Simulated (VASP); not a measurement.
# ScNO4 (I-4) in VASP: single point with r2SCAN

Aim: the single point of ScNO4 with r2SCAN.

All numbers are computed with VASP 6.6.1; they aren't measurements. Logs are shortened: lines on timing, memory, paths and dates and some standing lists are left out, and cuts for length are marked.

**1. The structure**

Symmetry: I-4, No. 82, tetragonal system. The conventional cell has a = 4.988 Å, b = 4.988 Å, c = 6.397 Å, α = 90.00°, β = 90.00°, γ = 90.00°. Around Sc (site symmetry -4) lie 4 O at 2.03 Å. Around N (site symmetry -4) lie 4 O at 1.38 Å. O (site symmetry 1) has 1 N at 1.38 Å as nearest neighbours.

The cell was built by a generator and needn't be a form met in nature.

**2. Single point, r2SCAN**

The input, POSCAR:

```
ScNO4
1.0
    4.7615394630      0.0000000000      0.0000000000
   -0.4639585850      4.7388817770      0.0000000000
    2.6127490240     -2.3694408880      3.5271387250
Sc N O
1 1 4
Direct
    0.0000000000      0.0000000000      0.0000000000
    0.2500000000      0.2500000000      0.5000000000
    0.9696292054      0.2895898382      0.8246528860
    0.2057179086      0.5350630478      0.5046922532
    0.2895898381      0.9696292054      0.1753471140
    0.5350630478      0.2057179086      0.4953077468
```

The input, INCAR.step1:

```
SYSTEM = ScNO4
PREC = Accurate ; ENCUT = 520
ISMEAR = 0 ; SIGMA = 0.01
LREAL = .FALSE. ; LASPH = .TRUE.
NELM = 100 ; NBANDS = 29
GGA = PE ; ALGO = Normal
EDIFF = 1E-4 ; LWAVE = .TRUE.
LCHARG = .FALSE.
```

The input, INCAR.step2:

```
SYSTEM = ScNO4
PREC = Accurate ; ENCUT = 520
EDIFF = 1E-6 ; ISMEAR = 0
SIGMA = 0.01 ; LREAL = .FALSE.
LASPH = .TRUE. ; NELM = 100
ALGO = Normal ; ISIF = 2
LWAVE = .FALSE. ; LCHARG = .TRUE.
METAGGA = R2SCAN ; LMIXTAU = .TRUE.
LELF = .TRUE. ; LVHAR = .TRUE.
NBANDS = 29 ; ISTART = 1
```

The input, KPOINTS:

```
Automatic mesh
0
G
  6 6 6
  0 0 0
```

Potentials or basis: VASP PAW PBE potentials, release 64 (Sc_sv, N, O).

Command:

```bash
$ cat potpaw_PBE.64/Sc_sv/POTCAR potpaw_PBE.64/N/POTCAR potpaw_PBE.64/O/POTCAR > POTCAR
$ cp INCAR.step1 INCAR
$ mpirun -np 1 vasp_std > vasp.out
$ cp INCAR.step2 INCAR
$ mpirun -np 1 vasp_std > vasp.out
```

OUTCAR:

```text
SYSTEM = ScNO4
   PREC = Accurate
   ENCUT = 520
   EDIFF = 1E-6
   ISMEAR = 0
   LREAL = .FALSE.
   LASPH = .TRUE.
   NELM = 100
   ISIF = 2
   METAGGA = R2SCAN
   ISTART = 1

 ion  position               nearest neighbor table
   1  0.000  0.000  0.000-   5 2.03   6 2.03   3 2.03   4 2.03
   2  0.250  0.250  0.500-   3 1.38   6 1.38   4 1.38   5 1.38
   3  0.970  0.290  0.825-   2 1.38   1 2.03
   4  0.206  0.535  0.505-   2 1.38   1 2.03
   5  0.290  0.970  0.175-   2 1.38   1 2.03
   6  0.535  0.206  0.495-   2 1.38   1 2.03

  LATTYP: Found a body centered tetragonal cell.
 ALAT       =     4.9881274211
 C/A-ratio  =     1.2825171529

  Lattice vectors:

 A1 = (  -2.1487904390,  -2.3694408880,   3.5271387250)
 A2 = (  -2.1487904390,  -2.3694408890,  -3.5271387250)
 A3 = (   4.7615394630,   0.0000000000,   0.0000000000)

Analysis of symmetry for initial positions (statically):
=====================================================================
 Subroutine PRICEL returns:
 Original cell was already a primitive cell.

 Routine SETGRP: Setting up the symmetry group for a
 body centered tetragonal supercell.

 Subroutine GETGRP returns: Found  4 space group operations
 (whereof  4 operations were pure point group operations)
 out of a pool of 16 trial point group operations.

The static configuration has the point symmetry S_4 .

Analysis of symmetry for dynamics (positions and initial velocities):
=====================================================================
 Subroutine PRICEL returns:
 Original cell was already a primitive cell.

 Routine SETGRP: Setting up the symmetry group for a
 body centered tetragonal supercell.

 Subroutine GETGRP returns: Found  4 space group operations
 (whereof  4 operations were pure point group operations)
 out of a pool of 16 trial point group operations.

The dynamic configuration has the point symmetry S_4 .

 Subroutine INISYM returns: Found  4 space group operations
 (whereof  4 operations are pure point group operations),
 and found     1 'primitive' translations

----------------------------------------------------------------------------------------

                                     Primitive cell

  volume of cell :      79.5877

  direct lattice vectors                    reciprocal lattice vectors
     4.761539463  0.000000000  0.000000000     0.210016111  0.020561555 -0.141757963
    -0.463958585  4.738881777  0.000000000     0.000000000  0.211020246  0.141757963
     2.612749024 -2.369440888  3.527138725     0.000000000  0.000000000  0.283515926

  length of vectors
     4.761539463  4.761539464  4.988127421     0.254214210  0.254214210  0.283515926

  position of ions in fractional coordinates (direct lattice)
     0.000000000  0.000000000  0.000000000
     0.250000000  0.250000000  0.500000000
     0.969629205  0.289589838  0.824652886
     0.205717909  0.535063048  0.504692253
     0.289589838  0.969629205  0.175347114
     0.535063048  0.205717909  0.495307747

  ion indices of the primitive-cell ions
   primitive index   ion index
                 1           1
                 2           2
                 3           3
                 4           4
                 5           5
                 6           6

----------------------------------------------------------------------------------------

 KPOINTS: Automatic mesh

Automatic generation of k-mesh.
 Grid dimensions read from file:
 generate k-points for:    6    6    6

 Generating k-lattice:

  Cartesian coordinates                     Fractional coordinates (reciprocal lattice)
     0.035002685  0.003426926 -0.023626327     0.166666667  0.000000000  0.000000000
     0.000000000  0.035170041  0.023626327     0.000000000  0.166666667 -0.000000000
     0.000000000  0.000000000  0.047252654     0.000000000  0.000000000  0.166666667

  Length of vectors
     0.042369035  0.042369035  0.047252654

  Shift w.r.t. Gamma in fractional coordinates (k-lattice)
     0.000000000  0.000000000  0.000000000

 Subroutine IBZKPT returns following result:
 ===========================================

 Found     36 irreducible k-points:

 Following reciprocal coordinates:
            Coordinates               Weight
  0.000000  0.000000  0.000000      1.000000
  0.166667  0.000000 -0.000000      8.000000
  0.333333 -0.000000  0.000000      8.000000
  0.500000 -0.000000  0.000000      4.000000
  0.166667  0.166667 -0.000000      2.000000
  0.333333  0.166667  0.000000      8.000000
[... 16 lines left out ...]
 -0.333333  0.166667  0.166667      8.000000
 -0.166667  0.333333  0.333333      8.000000
 [... further k-points ...]
   k-points           NKPTS =     36   k-points in BZ     NKDIM =     36   number of bands    NBANDS=     29
   number of dos      NEDOS =    301   number of ions     NIONS =      6
   total plane-waves  NPLWV =  51840
   dimension x,y,z NGX =    36 NGY =   36 NGZ =   40
   dimension x,y,z NGXF=    72 NGYF=   72 NGZF=   80
   ions per type =               1   1   4
   NGX,Y,Z   is equivalent  to a cutoff of  12.57, 12.57, 13.33 a.u.
   NGXF,Y,Z  is equivalent  to a cutoff of  25.14, 25.14, 26.66 a.u.
 SYSTEM =  ScNO4
   PREC   = accura    normal or accurate (medium, high low for compatibility)
   ISTART =      1    job   : 0-new  1-cont  2-samecut
   ICHARG =      0    charge: 1-file 2-atom 10-const
   ISPIN  =      1    spin polarized calculation?
   LNONCOLLINEAR =      F non collinear calculations
   LSORBIT =      F    spin-orbit coupling
   LASPH  =      T    aspherical Exc in radial PAW
   ENCUT  =  520.0 eV  38.22 Ry    6.18 a.u.   8.85  8.85  9.27*2*pi/ulx,y,z
   NELM   =    100;   NELMIN=  2; NELMDL=  0     # of ELM steps
   EDIFF  = 0.1E-05   stopping-criterion for ELM
   LREAL  =      F    real-space projection
   EDIFFG = 0.1E-04   stopping-criterion for IOM
   NSW    =      0    number of steps for IOM
   IBRION =     -1    ionic relax: 0-MD 1-quasi-New 2-CG
   NFREE  =      0    steps in history (QN), initial steepest desc. (CG)
   ISIF   =      2    stress and relaxation
   ISYM   =      2    0-nonsym 1-usesym 2-fastsym
   POTIM  = 0.5000    time-step for ionic-motion
   TEBEG  =    0.0;   TEEND  =   0.0 temperature during run
   PSTRESS=    0.0 pullay stress
   NELECT =      40.0000    total number of electrons
   NUPDOWN=      -1.0000    fix difference up-down
   EMIN   =  10.00;   EMAX   =-10.00  energy-range for DOS
   EFERMI =   0.00;   METHOD = LEGACY
   ISMEAR =     0;   SIGMA  =   0.01  broadening in eV -4-tet -1-fermi 0-gaus
   EFERMI_NEDOS =   21; number of points for ismear=-14 and -15
   IALGO  =     38    algorithm
   IMIX   =      4    mixing-type and parameters
     AMIX     =   0.40;   BMIX     =  1.00
     AMIX_MAG =   1.60;   BMIX_MAG =  1.00
  volume/ion in A,a.u.               =      13.26        89.51
  Fermi-wavevector in a.u.,A,eV,Ry     =   1.301606  2.459679 23.050695  1.694178
  Thomas-Fermi vector in A             =   2.432729
   LORBIT       =      0    0 simple, 1 ext, 2 COOP (PROOUT), +10 PAW based schemes
   METAGGA = R2SCAN    functional components
   LHFCALC =     F    Hartree Fock is set to
   AEXX    =    0.0000 exact exchange contribution
   IVDW    =     0    specifies the selected vdW correction
   LEPSILON=     F    determine dielectric tensor
   LRPA    =     F    only Hartree local field effects (RPA)
 non-spin polarized calculation
 Gauss-broadening in eV      SIGMA  =   0.01
  energy-cutoff  :      520.00
  volume of cell :       79.59
 maximum number of plane-waves:      2156
   NGX = 17   NGY = 17   NGZ = 19

 number of electron      40.0000003 magnetization

 Free energy of the ion-electron system (eV)
  ---------------------------------------------------
  ext. energy  EPLUGINS =         0.00000000
  ---------------------------------------------------
  free energy    TOTEN  =       -52.26654543 eV

  energy without entropy =      -52.26654543  energy(sigma->0) =      -52.26654543

 E-fermi :  -0.4320     XC(G=0):  -9.6045

 val. band max:       -0.4826959994   @ k =  -0.3333   0.3333  -0.0000
 cond. band min:       3.4862733996   @ k =   0.5000   0.5000   0.0000
 fundamental gap:      3.9689693990
 Fermi energy:        -0.4320430940

 k-point     1 :       0.0000    0.0000    0.0000
  band No.  band energies     occupation
      1     -50.2938      2.00000
      2     -28.0570      2.00000
      3     -28.0570      2.00000
      4     -28.0035      2.00000
      5     -26.0755      2.00000
      6     -19.6912      2.00000
[... 21 lines left out ...]
     28       9.1483      0.00000
     29       9.1486      0.00000

 k-point     2 :       0.1667    0.0000   -0.0000
  band No.  band energies     occupation
      1     -50.2937      2.00000
      2     -28.0792      2.00000
      3     -28.0587      2.00000
      4     -28.0094      2.00000
      5     -26.0288      2.00000
      6     -19.7369      2.00000
[... 21 lines left out ...]
     28       9.0689      0.00000
     29       9.2188      0.00000

 k-point     3 :       0.3333   -0.0000    0.0000
  band No.  band energies     occupation
      1     -50.2935      2.00000
      2     -28.1266      2.00000
      3     -28.0622      2.00000
      4     -28.0150      2.00000
      5     -25.9381      2.00000
      6     -19.8191      2.00000
[... 21 lines left out ...]
     28       9.0111      0.00000
     29       9.1879      0.00000

 k-point     4 :       0.5000   -0.0000    0.0000
  band No.  band energies     occupation
      1     -50.2933      2.00000
      2     -28.1501      2.00000
      3     -28.0639      2.00000
      4     -28.0167      2.00000
      5     -25.8939      2.00000
      6     -19.8575      2.00000
[... 597 lines left out ...]
     28       8.9657      0.00000
     29       9.3360      0.00000

 k-point    23 :      -0.3333    0.1667    0.1667
  band No.  band energies     occupation
      1     -50.2932      2.00000
      2     -28.1582      2.00000
      3     -28.0668      2.00000
      4     -28.0285      2.00000
      5     -25.8593      2.00000
      6     -19.8284      2.00000
[... 21 lines left out ...]
     28       8.8041      0.00000
     29       9.6228      0.00000

 k-point    24 :      -0.1667    0.3333    0.3333
  band No.  band energies     occupation
      1     -50.2932      2.00000
      2     -28.1577      2.00000
      3     -28.0669      2.00000
      4     -28.0291      2.00000
      5     -25.8590      2.00000
      6     -19.8528      2.00000
[... 21 lines left out ...]
     28       8.8279      0.00000
     29       9.5056      0.00000

 [... further k-points ...]
[... 5 lines left out ...]
  --------------------------------------------------------------------------------------
  -------------------------------------------------------------------------------------
  Total       -1.0768117     -1.1025594     -0.9575632     -0.1314936     -0.0000047     -0.0000052
  in kB      -21.6772679    -22.1955936    -19.2766799     -2.6470945     -0.0000950     -0.0001048
  external PRESSURE =     -21.0498471 kB  Pullay stress =       0.0000000 kB

 VOLUME and BASIS-vectors are now :
 -----------------------------------------------------------------------------
  energy-cutoff  :      520.00
  volume of cell :       79.59
      direct lattice vectors                 reciprocal lattice vectors
     4.761539463  0.000000000  0.000000000     0.210016111  0.020561555 -0.141757963
    -0.463958585  4.738881777  0.000000000     0.000000000  0.211020246  0.141757963
     2.612749024 -2.369440888  3.527138725     0.000000000  0.000000000  0.283515926

 POSITION                                       TOTAL-FORCE (eV/Angst)
 -----------------------------------------------------------------------------------
      0.00000      0.00000      0.00000        -0.000000      0.000000      0.000000
      2.38077      0.00000      1.76357         0.000000      0.000000      0.000000
      6.63718     -0.58163      2.90867         0.024810      0.104567     -0.121945
      2.04992      1.33976      1.78012         0.027100     -0.151644     -0.051867
      1.38716      4.17948      0.61847         0.101652      0.034881      0.121945
      3.74639     -0.19873      1.74702        -0.153563      0.012195      0.051867
 -----------------------------------------------------------------------------------
    total drift:                               -0.000054     -0.000060     -0.000000

  FREE ENERGIE OF THE ION-ELECTRON SYSTEM (eV)
  ---------------------------------------------------
  free  energy   TOTEN  =       -52.2665454283 eV

  energy  without entropy=      -52.2665454283  energy(sigma->0) =      -52.26654543
```

Wall time 6.1 min (1 thread of AMD EPYC 7R13 (Zen 3), shared host); peak memory 0.24 GiB.

Results:

| Quantity | Value |
| --- | --- |
| Free energy | -52.2665 eV |
| Pressure | -2.1 GPa |
| Largest force | 0.163 eV/Å |
| Band gap on the k mesh | 3.97 eV, indirect (least direct gap 4.11 eV) |

Forces on the atoms (eV/Å):
```
Sc   0.000  0.000  0.000
N    0.000  0.000  0.000
O    0.025  0.105 -0.122
O    0.027 -0.152 -0.052
O    0.102  0.035  0.122
O   -0.154  0.012  0.052
```

Caveat: the PAW data sets were made with another functional, which shifts forces and pressure a little. r2SCAN opens gaps a little over a GGA but as a rule still falls short of measured ones.
